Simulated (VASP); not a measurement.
Here is the system:

```yaml
crystal:
  lattice:
    - [0.00000, 2.82500, 2.82500]
    - [2.82500, 0.00000, 2.82500]
    - [2.82500, 2.82500, 0.00000]
  atoms:
    - { symbol: Ga, position: [0.00000, 0.00000, 0.00000] }
    - { symbol: As, position: [0.25000, 0.25000, 0.25000] }
```

The numbers are results of eigenvalue-self-consistent GW0 on PBE orbitals, VASP's PBE PAW potentials (set 64) (plane waves; VASP), not measurements. Run with PREC = Normal, 500 eV cut-off, 4×4×4 Γ-centred mesh, Gaussian smearing of 0.010 eV, potentials Ga_d_GW As_GW.

The mesh is coarse and the basis finite, so the quasiparticle values are not converged.

Q: The job: GaAs (zinc blende), 2 atoms, evGW0@PBE, GW step (160 bands, 64 frequency points, 4 GW iterations, response functions cut off at 200 eV, quasiparticle energies for 17 bands), 500 eV, 4×4×4 Γ-centred mesh. Roughly how much core time does it take on a busy server core?

A: About 30 core-minutes (one run on a shared machine, a rough figure). It had 8 irreducible k-points, 160 bands and up to 1162 plane waves.

The compound is GaAs in the zinc blende structure. The cell was not relaxed at this level. The k-mesh is coarse (spacing up to 0.48 per Å, 2π included), so the numbers may not be converged in it.
